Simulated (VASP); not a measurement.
VASP runs on MnAs (NiAs type) share one base input (PBE GGA, plane waves, VASP's PBE PAW potentials (set 64)) and change the settings named in each case.

### KPOINTS
```
Automatic mesh
0
Gamma
9 9 5
0 0 0
```

File POSCAR:
```
MnAs
1.0
  1.8600000000  -3.2216140000   0.0000000000
  1.8600000000   3.2216140000   0.0000000000
  0.0000000000   0.0000000000   5.7000000000
Mn As
2 2
Cartesian
  0.0000000000   0.0000000000   2.8500000000
  0.0000000000   0.0000000000   0.0000000000
  1.8600000000   1.0738734811   1.4250000000
  1.8600000000  -1.0738734811   4.2750000000
```

INCAR:
```
SYSTEM = MnAs
PREC = Accurate
ENCUT = 400
EDIFF = 1E-6
NELM = 100
ALGO = Normal
LREAL = .FALSE.
LASPH = .TRUE.
ISMEAR = 1
SIGMA = 0.1
GGA = PE
LMAXMIX = 4
ISPIN = 2
MAGMOM = 3.6 3.6 0.0 0.0
LORBIT = 10
LWAVE = .FALSE.
LCHARG = .FALSE.
ISIF = 2
```

POTCAR, in this order: Mn_pv As (PBE.64 set). Program: vasp_std.

```
change                             E(σ→0) (eV/atom)  pressure (GPa)  moment (μB)  −TS (eV)
---------------------------------  ----------------  --------------  -----------  --------
base run                                    -7.0520           -4.58         6.27    0.0006
ISPIN = 1, the spin start removed           -6.6367          -20.35            -    0.0015
MAGMOM = 0 0 0 0                            -6.6367          -20.36         0.00    0.0015
MAGMOM = 0.72 0.72 0.0 0.0                  -7.0520           -4.56         6.27    0.0006
MAGMOM = 5.6 5.6 0.0 0.0                    -7.0520           -4.59         6.27    0.0006
MAGMOM = 3.6 -3.6 0.0 0.0                   -7.0169           -6.31         0.00    0.0010
NUPDOWN = 0                                 -6.6367          -20.35         0.00    0.0015
NUPDOWN = 1                                 -6.6665          -19.42         1.00   -0.0037
NUPDOWN = 2                                 -6.7407          -18.40         2.00    0.0016
NUPDOWN = 5                                     ___             ___          ___       ___
NUPDOWN = 7                                 -7.0349           -0.70         7.00    0.0013
```

### Question
Some entries are withheld; supply them.

### Answer

- NUPDOWN = 5, E(σ→0) (eV/atom): -6.9996
- NUPDOWN = 5, pressure (GPa): -10.76
- NUPDOWN = 5, moment (μB): 5.00
- NUPDOWN = 5, −TS (eV): -0.0005

Left out are runs that ran out of time, are held back, or changed the cell or the kind of run, fixed moments of cells without a moment, rows past the twelfth, gaps on odd meshes, pressures of charged cells and columns that move by less than the noise.

The compound is MnAs in the NiAs type structure. The cell was not relaxed at this level.
